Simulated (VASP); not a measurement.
# Ga4SbP3 (Cm) in VASP: single point with r2SCAN

Aim: the single point of Ga4SbP3 with r2SCAN.

All numbers are computed with VASP 6.6.1; they aren't measurements. Logs are shortened: lines on timing, memory, paths and dates and some standing lists are left out, and cuts for length are marked.

## 1. The cell of the first run

The structure is monoclinic, space group Cm (No. 8). Conventional cell: a = 14.762 Å, b = 3.963 Å, c = 6.862 Å, α = 90.00°, β = 117.60°, γ = 90.00°. P (site symmetry m) has 4 Ga at 2.38 to 2.44 Å within 3.1 Å. P (site symmetry m) has 4 Ga at 2.35 to 2.44 Å within 3.1 Å. P (site symmetry m) has 4 Ga at 2.37 to 2.42 Å within 3.1 Å. Within 3.1 Å of Ga (site symmetry m) lie 3 P at 2.38 to 2.39 Å and 1 Sb at 2.57 Å. Within 3.2 Å of Ga (site symmetry m) lie 4 P at 2.42 to 2.44 Å. Ga (site symmetry m) has 2 P at 2.35 to 2.37 Å and 2 Sb at 2.54 Å within 3.1 Å. Within 3.2 Å of Ga (site symmetry m) lie 3 P at 2.39 Å and 1 Sb at 2.58 Å. Sb (site symmetry m) has 4 Ga at 2.54 to 2.58 Å within 3.4 Å.

## 2. Single point, r2SCAN

Contents of POSCAR:

```
Ga4SbP3
1.0
    7.3809150709     -1.9814986315      0.0370657097
    7.3809150709      1.9814986315      0.0370657097
   -3.2096833791      0.0000000000      6.0654104273
P Ga Sb
3 4 1
Direct
    1.0055855474      1.0055855474      0.6729031980
    0.7497430336      0.7497430336      0.0860768227
    0.4950113885      0.4950113885      0.1623520355
    0.1873488267      0.1873488267      0.8707063181
    0.9362698943      0.9362698943      0.2732148570
    0.6757564592      0.6757564592      0.3241660005
    0.4488800296      0.4488800296      0.7795001551
    0.2514048208      0.2514048208      0.5810806133
```

Contents of INCAR.step1:

```
ALGO     = Normal         # electronic algorithm
EDIFF    = 1E-4           # SCF threshold, eV
ENCUT    = 520            # plane-wave cutoff, eV
GGA      = PE             # functional
ISMEAR   = -1             # smearing method
LASPH    = True           # aspherical terms in the spheres
LCHARG   = False          # write CHGCAR
LREAL    = False          # projectors in reciprocal space
LWAVE    = True           # write WAVECAR
NBANDS   = 46             # bands
NELM     = 60             # most SCF steps
PREC     = Accurate       # precision mode
SIGMA    = 0.02           # smearing width, eV
```

Contents of INCAR.step2:

```
ALGO     = Normal         # electronic algorithm
EDIFF    = 1E-6           # SCF threshold, eV
ENCUT    = 520            # plane-wave cutoff, eV
ISIF     = 2              # what is computed and relaxed
ISMEAR   = -1             # smearing method
ISTART   = 1            
LASPH    = True           # aspherical terms in the spheres
LCHARG   = False          # write CHGCAR
LMIXTAU  = True         
LREAL    = False          # projectors in reciprocal space
LWAVE    = False          # write WAVECAR
METAGGA  = R2SCAN         # meta-GGA
NBANDS   = 46             # bands
NELM     = 60             # most SCF steps
PREC     = Accurate       # precision mode
SIGMA    = 0.02           # smearing width, eV
```

Contents of KPOINTS:

```
k-points
0
Gamma
  6 6 4
```

Potentials or basis: VASP PAW PBE potentials, release 64 (P, Ga_d, Sb).

Launch:

```
$ cat potpaw_PBE.64/P/POTCAR potpaw_PBE.64/Ga_d/POTCAR potpaw_PBE.64/Sb/POTCAR > POTCAR
$ cp INCAR.step1 INCAR
$ mpirun -np 1 vasp_std > vasp.out
$ cp INCAR.step2 INCAR
$ mpirun -np 1 vasp_std > vasp.out
```

OUTCAR:

```text
EDIFF = 1E-6
   ENCUT = 520
   ISIF = 2
   ISMEAR = -1
   ISTART = 1
   LASPH = True
   LREAL = False
   METAGGA = R2SCAN
   NELM = 60
   PREC = Accurate

 ion  position               nearest neighbor table
   1  0.006  0.006  0.673-   4 2.38   7 2.39   7 2.39   5 2.44
   2  0.750  0.750  0.086-   6 2.35   4 2.39   4 2.39   5 2.44
   3  0.495  0.495  0.162-   6 2.37   7 2.39   5 2.42   5 2.42
   4  0.187  0.187  0.871-   1 2.38   2 2.39   2 2.39   8 2.57
   5  0.936  0.936  0.273-   3 2.42   3 2.42   2 2.44   1 2.44
   6  0.676  0.676  0.324-   2 2.35   3 2.37   8 2.54   8 2.54
   7  0.449  0.449  0.780-   3 2.39   1 2.39   1 2.39   8 2.58
   8  0.251  0.251  0.581-   6 2.54   6 2.54   4 2.57   7 2.58

  LATTYP: Found a base centered monoclinic cell.
 ALAT       =    14.7620162784
 B/A-ratio  =     0.2684590769
 C/A-ratio  =     0.4648625139
 COS(beta)  =    -0.4632820074

  Lattice vectors:

 A1 = (   7.3809150709,  -1.9814986315,   0.0370657097)
 A2 = (   7.3809150709,   1.9814986315,   0.0370657097)
 A3 = (  -3.2096833791,   0.0000000000,   6.0654104273)

Analysis of symmetry for initial positions (statically):
=====================================================================
 Subroutine PRICEL returns:
 Original cell was already a primitive cell.

 Routine SETGRP: Setting up the symmetry group for a
 base centered monoclinic supercell.

 Subroutine GETGRP returns: Found  2 space group operations
 (whereof  2 operations were pure point group operations)
 out of a pool of  4 trial point group operations.

The static configuration has the point symmetry C_1h.

Analysis of symmetry for dynamics (positions and initial velocities):
=====================================================================
 Subroutine PRICEL returns:
 Original cell was already a primitive cell.

 Routine SETGRP: Setting up the symmetry group for a
 base centered monoclinic supercell.

 Subroutine GETGRP returns: Found  2 space group operations
 (whereof  2 operations were pure point group operations)
 out of a pool of  4 trial point group operations.

The dynamic configuration has the point symmetry C_1h.

 Subroutine INISYM returns: Found  2 space group operations
 (whereof  2 operations are pure point group operations),
 and found     1 'primitive' translations

[... 110 lines left out ...]
   IBRION =     -1    ionic relax: 0-MD 1-quasi-New 2-CG
   NFREE  =      0    steps in history (QN), initial steepest desc. (CG)
   ISIF   =      2    stress and relaxation
   ISYM   =      2    0-nonsym 1-usesym 2-fastsym
   POTIM  = 0.5000    time-step for ionic-motion
   TEBEG  =    0.0;   TEEND  =   0.0 temperature during run
   PSTRESS=    0.0 pullay stress
   NELECT =      72.0000    total number of electrons
   NUPDOWN=      -1.0000    fix difference up-down
   EMIN   =  10.00;   EMAX   =-10.00  energy-range for DOS
   EFERMI =   0.00;   METHOD = LEGACY
   ISMEAR =    -1;   SIGMA  =   0.02  broadening in eV -4-tet -1-fermi 0-gaus
   EFERMI_NEDOS =   21; number of points for ismear=-14 and -15
   IALGO  =     38    algorithm
   IMIX   =      4    mixing-type and parameters
     AMIX     =   0.40;   BMIX     =  1.00
     AMIX_MAG =   1.60;   BMIX_MAG =  1.00
  volume/ion in A,a.u.               =      22.24       150.06
  Fermi-wavevector in a.u.,A,eV,Ry     =   1.210979  2.288419 19.952550  1.466471
  Thomas-Fermi vector in A             =   2.346509
   LORBIT       =      0    0 simple, 1 ext, 2 COOP (PROOUT), +10 PAW based schemes
   METAGGA = R2SCAN    functional components
   LHFCALC =     F    Hartree Fock is set to
   AEXX    =    0.0000 exact exchange contribution
   IVDW    =     0    specifies the selected vdW correction
   LEPSILON=     F    determine dielectric tensor
   LRPA    =     F    only Hartree local field effects (RPA)
 non-spin polarized calculation
  energy-cutoff  :      520.00
  volume of cell :      177.89
 maximum number of plane-waves:      4812
 NGX is ok and might be reduce to    60
   NGX = 29   NGY = 29   NGZ = 25

 number of electron      72.0000006 magnetization

 Free energy of the ion-electron system (eV)
  ---------------------------------------------------
  ext. energy  EPLUGINS =         0.00000000
  ---------------------------------------------------
  free energy    TOTEN  =      -101.36402324 eV

  energy without entropy =     -101.36402322  energy(sigma->0) =     -101.36402323

 E-fermi :   5.3577     XC(G=0): -10.3164

 val. band max:        5.0987775833   @ k =   0.0000   0.0000   0.0000
 cond. band min:       5.6154402450   @ k =   0.0000   0.0000   0.0000
 fundamental gap:      0.5166626616
 Fermi energy:         5.3577266635

 k-point     1 :       0.0000    0.0000    0.0000
  band No.  band energies     occupation
      1     -10.8464      2.00000
      2     -10.8137      2.00000
      3     -10.7827      2.00000
      4     -10.7272      2.00000
      5     -10.7153      2.00000
      6     -10.6834      2.00000
[... 1165 lines left out ...]
     45       9.9655      0.00000
     46      10.2774      0.00000

 [... further k-points ...]

------------------------ aborting loop because EDIFF is reached ----------------------------------------

  FORCE on cell =-STRESS in cart. coord.  units (eV):
  Direction    XX          YY          ZZ          XY          YZ          ZX
  --------------------------------------------------------------------------------------
  -------------------------------------------------------------------------------------
  Total        0.0115148      0.0183275      0.0414589      0.0000000      0.0000000      0.0040038
  in kB        0.1037103      0.1650692      0.3734067      0.0000000      0.0000000      0.0360613
  external PRESSURE =       0.2140620 kB  Pullay stress =       0.0000000 kB

 VOLUME and BASIS-vectors are now :
 -----------------------------------------------------------------------------
  energy-cutoff  :      520.00
  volume of cell :      177.89
      direct lattice vectors                 reciprocal lattice vectors
     7.380915071 -1.981498632  0.037065710     0.067562734 -0.252334265  0.035752730
     7.380915071  1.981498632  0.037065710     0.067562734  0.252334265  0.035752730
    -3.209683379  0.000000000  6.065410427    -0.000825751  0.000000000  0.164432335

 POSITION                                       TOTAL-FORCE (eV/Angst)
 -----------------------------------------------------------------------------------
     -2.07735      0.00000      4.08185         0.001541      0.000000      0.004608
     10.79130      0.00000      0.57767        -0.004458      0.000000      0.000699
      6.78618      0.00000      1.02143         0.000009      0.000000     -0.000281
     -0.02908      0.00000      5.29508        -0.007079      0.000000      0.010660
     12.94412      0.00000      1.72657         0.002714      0.000000     -0.003096
      8.93493      0.00000      2.01629        -0.000694      0.000000     -0.020915
      4.12434      0.00000      4.76126         0.009139      0.000000      0.006894
      1.84611      0.00000      3.54313        -0.001172      0.000000      0.001429
 -----------------------------------------------------------------------------------
    total drift:                                0.005419     -0.000000     -0.002139

  FREE ENERGIE OF THE ION-ELECTRON SYSTEM (eV)
  ---------------------------------------------------
  free  energy   TOTEN  =      -101.3640232386 eV

  energy  without entropy=     -101.3640232189  energy(sigma->0) =     -101.36402323
```

OSZICAR.step1:

```text
N       E                     dE             d eps       ncg     rms          rms(c)
DAV:   1     0.644498077714E+03    0.64450E+03   -0.32345E+04  4620   0.222E+03
DAV:   2     0.707076109975E+02   -0.57379E+03   -0.55299E+03  4602   0.602E+02
DAV:   3    -0.285324180520E+02   -0.99240E+02   -0.96489E+02  4962   0.173E+02
DAV:   4    -0.348059640167E+02   -0.62735E+01   -0.62295E+01  5572   0.446E+01
DAV:   5    -0.349891421989E+02   -0.18318E+00   -0.18295E+00  5828   0.745E+00    0.801E+00
DAV:   6    -0.341911689424E+02    0.79797E+00   -0.14970E+00  6168   0.138E+01    0.494E+00
DAV:   7    -0.341156718733E+02    0.75497E-01   -0.81783E-01  5052   0.445E+00    0.178E+00
DAV:   8    -0.341138518827E+02    0.18200E-02   -0.16269E-01  5814   0.455E+00    0.430E-01
DAV:   9    -0.341144884718E+02   -0.63659E-03   -0.22841E-02  5530   0.206E+00    0.126E-01
DAV:  10    -0.341150375480E+02   -0.54908E-03   -0.43621E-03  5154   0.681E-01    0.907E-02
DAV:  11    -0.341154154757E+02   -0.37793E-03   -0.81786E-04  5254   0.204E-01    0.312E-02
DAV:  12    -0.341155049440E+02   -0.89468E-04   -0.16448E-04  3726   0.124E-01
   1 F= -.34115505E+02 E0= -.34115481E+02  d E =-.475214E-04
```

Run time: 32 min. Hardware: 1 thread of Intel Xeon Platinum 8488C (Sapphire Rapids), shared host; peak memory 0.68 GiB.

Results:

* Free energy: -101.3640 eV
* Pressure: 0.0 GPa
* Largest force: 0.021 eV/Å
* Band gap on the k mesh: 0.52 eV, direct

Forces in eV/Å, atoms in the order of the input:
```
P    0.002  0.000  0.005
P   -0.004  0.000  0.001
P    0.000  0.000  0.000
Ga  -0.007  0.000  0.011
Ga   0.003  0.000 -0.003
Ga  -0.001  0.000 -0.021
Ga   0.009  0.000  0.007
Sb  -0.001  0.000  0.001
```

Caveat: the PAW data sets were made with another functional, which shifts forces and pressure a little; spin-orbit coupling is left out, which moves the levels of the heavy elements.
